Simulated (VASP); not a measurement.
Method: PBE GGA, VASP's PBE PAW potentials (set 64) (plane waves; VASP 6.6.1).

A VASP calculation is set up with these files.

**INCAR**
```
! general
SYSTEM   =  SrF2
PREC     =  Accurate
ENCUT    =  520
LREAL    =  F
LASPH    =  T

! electronic loop
EDIFF    =  1E-6
NELM     =  100
ALGO     =  Normal
LMAXMIX  =  4

! smearing
ISMEAR   =  0
SIGMA    =  0.05

! functional
GGA      =  PE

! ions
ISIF     =  2

! output
LWAVE    =  F
LCHARG   =  F
```

### POSCAR
```
SrF2
4.1832440
  0.0000000000   0.7071067334   0.7071067334
  0.7071067334   0.0000000000   0.7071067334
  0.7071067334   0.7071067334   0.0000000000
Sr F
1 2
direct
  0.0000000000   0.0000000000   0.0000000000
  0.2500000000   0.2500000000   0.2500000000
  0.7500000000   0.7500000000   0.7500000000
```

KPOINTS:
```
K-points
0
gamma
5 5 5
0 0 0
```

POTCAR, in this order: Sr_sv F (PBE.64 set). Program: vasp_std.

Problem. What does the run give for the energy per atom (σ→0), pressure?

Solution. 
```json
{
  "energy per atom (σ→0)": "-5.689 eV/atom",
  "pressure": "-1.61 GPa"
}
```

### OSZICAR
```
...
DAV:   7    -0.170385574594E+02    0.31157E-02   -0.22277E-01   424   0.412E+00    0.623E+00
DAV:   8    -0.170581573361E+02   -0.19600E-01   -0.44824E-02   416   0.259E+00    0.513E-01
DAV:   9    -0.170657775955E+02   -0.76203E-02   -0.10326E-02   416   0.717E-01    0.329E-01
DAV:  10    -0.170673194785E+02   -0.15419E-02   -0.13399E-03   344   0.275E-01    0.856E-02
DAV:  11    -0.170675243607E+02   -0.20488E-03   -0.18205E-04   368   0.922E-02    0.221E-02
DAV:  12    -0.170675460242E+02   -0.21664E-04   -0.34827E-05   400   0.401E-02    0.185E-02
DAV:  13    -0.170675452177E+02    0.80652E-06   -0.32399E-06   392   0.146E-02
   1 F= -.17067545E+02 E0= -.17067545E+02  d E =-.383372E-22
```

The compound is SrF2 in the fluorite structure. The cell was not relaxed at this level.
